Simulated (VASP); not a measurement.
Calculation: PBE GGA, VASP's PBE PAW potentials (set 64) (plane waves; VASP).

A VASP calculation is set up with these files.

INCAR:
```
! general
SYSTEM  = Li2Se
PREC    = Accurate
ENCUT   = 600   ! plane-wave cut-off (eV)
LREAL   = .False.   ! projection in real space or not
LASPH   = .True.   ! aspherical one-centre terms

! electronic loop
EDIFF   = 1E-7   ! SCF stop (eV)
NELM    = 100   ! most electronic steps
ALGO    = Normal   ! blocked Davidson
LMAXMIX = 4

! smearing
ISMEAR  = 0
SIGMA   = 0.05   ! width (eV)

! functional
GGA     = PE   ! PBE

! ions
IBRION  = 2   ! conjugate gradients
NSW     = 30   ! most ionic steps
ISIF    = 2   ! forces and stress, cell fixed
EDIFFG  = -0.01   ! ionic stop

! output
LWAVE   = .False.
LCHARG  = .False.
```

**KPOINTS**
```
Automatic mesh
0
Gamma
6 6 6
0 0 0
```

POSCAR:
```
Li2Se
1
    0.0000000000     2.8800000000     2.8800000000
    3.0000000000     0.0000000000     2.8800000000
    3.0000000000     2.8800000000     0.0000000000
Li Se
2 1
Direct
  0.2500000000   0.2500000000   0.2500000000
  0.7500000000   0.7500000000   0.7500000000
  0.0000000000   0.0000000000   0.0000000000
```

POTCAR, in this order: Li_sv Se (PBE.64 set). Program: vasp_std.

The resulting files:

File OSZICAR:
```
       N       E                     dE             d eps       ncg     rms          rms(c)
DAV:   1     0.417698050072E+02    0.41770E+02   -0.63232E+03   600   0.130E+03
DAV:   2    -0.461917013857E+01   -0.46389E+02   -0.44129E+02   716   0.206E+02
DAV:   3    -0.110119837272E+02   -0.63928E+01   -0.63734E+01  1066   0.574E+01
DAV:   4    -0.112499475021E+02   -0.23796E+00   -0.23771E+00   888   0.127E+01
DAV:   5    -0.112534618758E+02   -0.35144E-02   -0.35142E-02   932   0.147E+00    0.281E+00
DAV:   6    -0.110862540686E+02    0.16721E+00   -0.28624E-01   656   0.241E+00    0.179E+00
DAV:   7    -0.110710177882E+02    0.15236E-01   -0.15348E-01   838   0.193E+00    0.741E-01
DAV:   8    -0.110777625446E+02   -0.67448E-02   -0.19779E-02   744   0.997E-01    0.204E-01
DAV:   9    -0.110778160534E+02   -0.53509E-04   -0.11069E-03   866   0.196E-01    0.938E-02
DAV:  10    -0.110780815061E+02   -0.26545E-03   -0.48451E-04   660   0.141E-01    0.366E-02
DAV:  11    -0.110780834484E+02   -0.19423E-05   -0.19776E-05   858   0.342E-02    0.101E-02
DAV:  12    -0.110780879311E+02   -0.44827E-05   -0.55731E-06   668   0.171E-02    0.189E-03
DAV:  13    -0.110780878000E+02    0.13108E-06   -0.11953E-07   886   0.366E-03    0.114E-03
DAV:  14    -0.110780876318E+02    0.16825E-06   -0.30450E-08   456   0.183E-03    0.213E-04
DAV:  15    -0.110780876459E+02   -0.14127E-07   -0.13516E-08   372   0.104E-03
   1 F= -.11078088E+02 E0= -.11078088E+02  d E =-.110781E+02
```

OUTCAR:
```
------------------------ aborting loop because EDIFF is reached ----------------------------------------
  FORCE on cell =-STRESS in cart. coord.  units (eV):
  Direction    XX          YY          ZZ          XY          YZ          ZX
  --------------------------------------------------------------------------------------
  Total        0.5740558      1.2507247      1.2507247      0.0000000      0.0000000      0.0000000
  in kB       18.4811288     40.2657772     40.2657772      0.0000000      0.0000000      0.0000000
  external PRESSURE =      33.0042277 kB  Pullay stress =       0.0000000 kB
  volume of cell :       49.77
      direct lattice vectors                 reciprocal lattice vectors
     0.000000000  2.880000000  2.880000000    -0.166666667  0.173611111  0.173611111
     3.000000000  0.000000000  2.880000000     0.166666667 -0.173611111  0.173611111
     3.000000000  2.880000000  0.000000000     0.166666667  0.173611111 -0.173611111
 POSITION                                       TOTAL-FORCE (eV/Angst)
 -----------------------------------------------------------------------------------
      1.50000      1.44000      1.44000        -0.000000     -0.000000      0.000000
      4.50000      4.32000      4.32000         0.000000      0.000000      0.000000
      0.00000      0.00000      0.00000         0.000000      0.000000     -0.000000
 -----------------------------------------------------------------------------------
    total drift:                                0.000000      0.000000      0.000000
  FREE ENERGIE OF THE ION-ELECTRON SYSTEM (eV)
  ---------------------------------------------------
  free  energy   TOTEN  =       -11.0780876459 eV

  energy  without entropy=      -11.0780876459  energy(sigma->0) =      -11.07808765

 reached required accuracy - stopping structural energy minimisation
```
(Selected blocks of OUTCAR.)

The compound is Li2Se in the antifluorite structure. This cell was strained or had an atom moved on purpose.
